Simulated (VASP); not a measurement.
These are PBEsol GGA, VASP's PBE PAW potentials (set 64) (plane waves; VASP) values and carry that method's errors.

The input files of a VASP run:

POSCAR:
```
ReCl6
1
    3.0482400000     1.7599020000     5.5520530000
   -3.0482400000     1.7599020000     5.5520530000
    0.0000000000    -3.5198040000     5.5520530000
Re Cl
1 6
Direct
  0.0000000000   0.0000000000   0.0000000000
  0.6179000000   0.2310900000   0.9139400000
  0.3821000000   0.7689100000   0.0860600000
  0.9139400000   0.6179000000   0.2310900000
  0.0860600000   0.3821000000   0.7689100000
  0.2310900000   0.9139400000   0.6179000000
  0.7689100000   0.0860600000   0.3821000000
```

**INCAR**
```
LWAVE = .False.
NELM = 100   # most electronic steps
ISIF = 2   # forces and stress, cell fixed
SIGMA = 0.1
LREAL = .False.   # projection in real space or not
LASPH = .True.   # aspherical one-centre terms
LORBIT = 11
ENCUT = 300
EDIFF = 1E-6
PREC = Accurate
ISMEAR = 0   # Gaussian
ISPIN = 2   # spin-polarised
ALGO = Normal   # blocked Davidson
SYSTEM = ReCl6
GGA = PS   # PBEsol
LMAXMIX = 6   # l cut-off of mixed one-centre charges
LCHARG = .False.
```

File KPOINTS:
```
Automatic mesh
0
Gamma
3 3 3
0 0 0
```

POTCAR, in this order: Re Cl (PBE.64 set). Program: vasp_std. The INCAR's line for the spin-polarised start is left out here.

The resulting files:

### OUTCAR
```
 ion  position               nearest neighbor table
   1  0.000  0.000  0.000-   4 2.29   5 2.29   6 2.29   7 2.29   2 2.29   3 2.29
   2  0.618  0.231  0.914-   1 2.29
   3  0.382  0.769  0.086-   1 2.29
   4  0.914  0.618  0.231-   1 2.29
   5  0.086  0.382  0.769-   1 2.29
   6  0.231  0.914  0.618-   1 2.29
   7  0.769  0.086  0.382-   1 2.29
  LATTYP: Found a trigonal (rhomboedric) cell.
 ALAT       =     6.5737595531
 COS(alpha) =     0.5699680918
 Subroutine PRICEL returns:
 Original cell was already a primitive cell.
 Subroutine GETGRP returns: Found  6 space group operations
The static configuration has the point symmetry S_6 .
The dynamic configuration has the point symmetry S_6 .
The overall configuration has the point symmetry S_6 .
 Subroutine INISYM returns: Found  6 space group operations
 Subroutine IBZKPT returns following result:
 Found      6 irreducible k-points:

 Following reciprocal coordinates:
            Coordinates               Weight
  0.000000  0.000000  0.000000      1.000000
  0.333333 -0.000000 -0.000000      6.000000
  0.333333  0.333333 -0.000000      6.000000
 -0.333333  0.333333  0.000000      6.000000
  0.333333  0.333333  0.333333      2.000000
 -0.333333  0.333333  0.333333      6.000000
   k-points           NKPTS =      6   k-points in BZ     NKDIM =      6   number of bands    NBANDS=     30
   number of dos      NEDOS =    301   number of ions     NIONS =      7
   total plane-waves  NPLWV =  64000
   dimension x,y,z NGX =    40 NGY =   40 NGZ =   40
   dimension x,y,z NGXF=    80 NGYF=   80 NGZF=   80
   ions per type =               1   6
   PREC   = accura    normal or accurate (medium, high low for compatibility)
   ISTART =      0    job   : 0-new  1-cont  2-samecut
   ICHARG =      2    charge: 1-file 2-atom 10-const
   ISPIN  =      2    spin polarized calculation?
   LNONCOLLINEAR =      F non collinear calculations
   LSORBIT =      F    spin-orbit coupling
   INIWAV =      1    electr: 0-lowe 1-rand  2-diag
   ENCUT  =  300.0 eV  22.05 Ry    4.70 a.u.   9.28  9.28  9.28*2*pi/ulx,y,z
   NELM   =    100;   NELMIN=  2; NELMDL= -5     # of ELM steps
   EDIFF  = 0.1E-05   stopping-criterion for ELM
   LREAL  =      F    real-space projection
   NLSPLINE    = F    spline interpolate recip. space projectors
   LMAXMIX     =    6 max onsite mixed and CHGCAR
   VOSKOWN=      0    Vosko Wilk Nusair interpolation
   EDIFFG = 0.1E-04   stopping-criterion for IOM
   NSW    =      0    number of steps for IOM
   NBLOCK =      1;   KBLOCK =      1    inner block; outer block
   IBRION =     -1    ionic relax: 0-MD 1-quasi-New 2-CG
   NFREE  =      0    steps in history (QN), initial steepest desc. (CG)
   ISIF   =      2    stress and relaxation
   ISYM   =      2    0-nonsym 1-usesym 2-fastsym
   TEIN   =    0.0    initial temperature
   TEBEG  =    0.0;   TEEND  =   0.0 temperature during run
   SMASS  =  -3.00    Nose mass-parameter (am)
   PSTRESS=    0.0 pullay stress
   NELECT =      49.0000    total number of electrons
   EFERMI =   0.00;   METHOD = LEGACY
   ISMEAR =     0;   SIGMA  =   0.10  broadening in eV -4-tet -1-fermi 0-gaus
   IALGO  =     38    algorithm
   LDIAG  =      T    sub-space diagonalisation (order eigenvalues)
   IMIX   =      4    mixing-type and parameters
     AMIX     =   0.40;   BMIX     =  1.00
     AMIX_MAG =   1.60;   BMIX_MAG =  1.00
     AMIN     =   0.10
   GGA     = PS    functional components
   VOSKOWN =     0    Vosko Wilk Nusair interpolation
   LHFCALC =     F    Hartree Fock is set to
   LHFONE  =     F    Hartree Fock one center treatment
   AEXX    =    0.0000 exact exchange contribution
   IVDW    =     0    specifies the selected vdW correction
...
```

**OSZICAR**
```
       N       E                     dE             d eps       ncg     rms          rms(c)
DAV:   1     0.225936614046E+03    0.22594E+03   -0.16757E+04  1120   0.101E+03
DAV:   2    -0.179554051180E+02   -0.24389E+03   -0.23193E+03  1248   0.234E+02
DAV:   3    -0.335713555695E+02   -0.15616E+02   -0.15444E+02  1152   0.683E+01
DAV:   4    -0.338044937958E+02   -0.23314E+00   -0.23271E+00  1008   0.931E+00
DAV:   5    -0.338158454461E+02   -0.11352E-01   -0.11345E-01  1138   0.213E+00    0.398E+01
DAV:   6    -0.303984896010E+02    0.34174E+01   -0.13125E+01  1076   0.667E+01    0.140E+01
DAV:   7    -0.294195128908E+02    0.97898E+00   -0.53639E+00  1172   0.532E+01    0.131E+01
DAV:   8    -0.290369277768E+02    0.38259E+00   -0.58738E-01  1136   0.157E+01    0.256E+00
DAV:   9    -0.290411156239E+02   -0.41878E-02   -0.68953E-02  1212   0.156E+00    0.822E-01
DAV:  10    -0.290390513988E+02    0.20642E-02   -0.14521E-03  1088   0.699E-01    0.481E-01
DAV:  11    -0.290385057568E+02    0.54564E-03   -0.19119E-03  1136   0.487E-01    0.167E-01
DAV:  12    -0.290385435529E+02   -0.37796E-04   -0.18011E-04  1126   0.944E-02    0.907E-02
DAV:  13    -0.290385330430E+02    0.10510E-04   -0.15490E-05  1034   0.468E-02    0.444E-02
DAV:  14    -0.290385343764E+02   -0.13334E-05   -0.23340E-05  1132   0.284E-02    0.104E-02
DAV:  15    -0.290385347976E+02   -0.42125E-06   -0.20325E-06   604   0.204E-02
   1 F= -.29038535E+02 E0= -.29028399E+02  d E =-.202711E-01  mag=     0.9974
```

OUTCAR:
```
------------------------ aborting loop because EDIFF is reached ----------------------------------------
  FORCE on cell =-STRESS in cart. coord.  units (eV):
  Direction    XX          YY          ZZ          XY          YZ          ZX
  --------------------------------------------------------------------------------------
  Total       -1.7284433     -1.7284430     -1.8542559      0.0000000     -0.0000000      0.0000000
  in kB      -15.4961292    -15.4961259    -16.6240852      0.0000003     -0.0000000      0.0000000
  external PRESSURE =     -15.8721134 kB  Pullay stress =       0.0000000 kB
  volume of cell :      178.71
      direct lattice vectors                 reciprocal lattice vectors
     3.048240000  1.759902000  5.552053000     0.164029079  0.094702243  0.060037851
    -3.048240000  1.759902000  5.552053000    -0.164029079  0.094702243  0.060037851
     0.000000000 -3.519804000  5.552053000     0.000000000 -0.189404486  0.060037851
 POSITION                                       TOTAL-FORCE (eV/Angst)
 -----------------------------------------------------------------------------------
      0.00000      0.00000      0.00000         0.000000      0.000000     -0.000000
      1.17909     -1.72275      9.78788         0.135607     -0.005920      0.099877
     -1.17909      1.72275      6.86828        -0.135607      0.005920     -0.099877
      0.90240      1.88250      9.78788        -0.062677      0.120399      0.099877
     -0.90240     -1.88250      6.86828         0.062677     -0.120399     -0.099877
     -2.08149     -0.15975      9.78788        -0.072930     -0.114479      0.099877
      2.08149      0.15975      6.86828         0.072930      0.114479     -0.099877
 -----------------------------------------------------------------------------------
    total drift:                                0.000000      0.000000     -0.000000
  FREE ENERGIE OF THE ION-ELECTRON SYSTEM (eV)
  ---------------------------------------------------
  free  energy   TOTEN  =       -29.0385347976 eV

  energy  without entropy=      -29.0182636575  energy(sigma->0) =      -29.02839923

 total charge

# of ion       s       p       d       tot
------------------------------------------
    1        0.566   0.737   4.477   5.781
    2        1.603   3.443   0.000   5.046
    3        1.603   3.443   0.000   5.046
    4        1.603   3.443   0.000   5.046
    5        1.603   3.443   0.000   5.046
    6        1.603   3.443   0.000   5.046
    7        1.603   3.443   0.000   5.046
--------------------------------------------------
tot         10.185  21.394   4.477  36.057

 magnetization (x)

# of ion       s       p       d       tot
------------------------------------------
    1        0.009   0.008   0.757   0.774
    2        0.000   0.015   0.000   0.015
    3        0.000   0.015   0.000   0.015
    4        0.000   0.015   0.000   0.015
    5        0.000   0.015   0.000   0.015
    6        0.000   0.015   0.000   0.015
    7        0.000   0.015   0.000   0.015
--------------------------------------------------
tot          0.012   0.098   0.757   0.867
```
(Selected blocks of OUTCAR.)

At this cut-off the stress carries a Pulay error, which pulls relaxed volumes low. The run has a spin-polarised start. Other spin orders were not tried in this run.

The structure comes from a computed database's ReCl6 entry (R-3); how it stands against other phases isn't given here. The cell was not relaxed at this level. The k-mesh is coarse (spacing up to 0.42 per Å, 2π included), so the numbers may not be converged in it.
